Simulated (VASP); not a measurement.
A 63-atom supercell of GaAs (zinc blende) holds As vacancy in charge state +1. It is relaxed twice, with the total moment held at 0 and at 2 μB. These are HSE06 screened hybrid, VASP's PBE PAW potentials (set 64) (plane waves; VASP) values and carry that method's errors. Numerical set-up: PREC = Normal, LREAL = Auto, ISYM = 0, NELECT = 250.0, EDIFF = 1E-5, 400 eV cut-off, 1×1×1 Γ-centred mesh, Gaussian smearing of 0.050 eV, potentials Ga As.

The cell is charged, with a uniform compensating background. The supercell is sampled at Γ alone, which is coarse: total energies, pressure and levels can be off, energies of defects by several tenths of an eV.

Problem. Which spin state lies lower, and by how much?

Solution. The state with 0 μB lies lower, by 1.11 eV. In the 2 μB state the moment is spread over the whole supercell and not gathered at the vacancy, so this is not the splitting of a localized high-spin defect state.

The cell is a supercell with a defect, built from GaAs (zinc blende). The cell's shape and the atoms' positions come from PBE relaxations, and the HSE06 energies are single points at these structures.
